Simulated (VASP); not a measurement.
Given:

```xyz
4
Lattice="0.0000 2.8219 2.8219 2.8219 0.0000 2.8219 2.8219 2.8219 0.0000" Properties=species:S:1:pos:R:3 pbc="T T T"
Mn     1.4110     1.4110     1.4110
Mn     4.2329     4.2329     4.2329
Mn     2.8219     2.8219     2.8219
Si     0.0000     0.0000     0.0000
```

These are LDA (Ceperley-Alder, Perdew-Zunger), VASP's LDA PAW potentials (set 64) (plane waves; VASP) values and carry that method's errors. Run with 300 eV cut-off, 7×7×7 Γ-centred mesh, Fermi-Dirac smearing of 0.10 eV, potentials Mn_pv Si.

At this cut-off the stress carries a Pulay error, which pulls relaxed volumes low. The run has a spin-polarised start. The moments ended ferrimagnetic, with about 1.96 μB on the third Mn listed and -0.34 μB on each of the other two. Other spin orders were not tried in this run.

### Question
Give the stress tensor in GPa (positive for a compressed cell).

### Answer

```
-19.04    0.00    0.00
  0.00  -19.04    0.00
  0.00    0.00  -19.04
```
The pressure is its mean diagonal, -19.04 GPa.

The structure comes from a computed database's Mn3Si entry (Fm-3m); how it stands against other phases isn't given here. The cell was not relaxed at this level.
